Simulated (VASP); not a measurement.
# Sc$_{4}$C$_{3}$ (space group I-43d): computed properties

Level of theory: r2SCAN meta-GGA, VASP's PBE PAW potentials (set 64) (plane waves; VASP).

```yaml
space_group: I-43d (220)
cell: a = b = c = 7.215 Å, α = β = γ = 90.00°
volume_per_atom: 13.42 Å³/atom
band gap (over mesh and band path): 0.58 eV
smallest direct gap (over mesh and band path): 0.58 eV
band_edge_character: direct, Γ to Γ
density: 3.82 g/cm³
```

Space group I-43d (No. 220); a = b = c = 7.2154 Å, α = β = γ = 90.00°

| atom | site | symmetry | x | y | z |
|---|---|---|---|---|---|
| Sc | 16c | .3. | 0.2006 | 0.2006 | 0.2006 |
| C | 12b | -4.. | 0.1250 | 0.5000 | 0.2500 |
(The calculation used a cell of 14 atoms; values per cell refer to that cell.)

The structure comes from a computed database's Sc4C3 entry (I-43d); how it stands against other phases isn't given here. It was relaxed first. Symmetry was kept, so distortions that lower it aren't found.
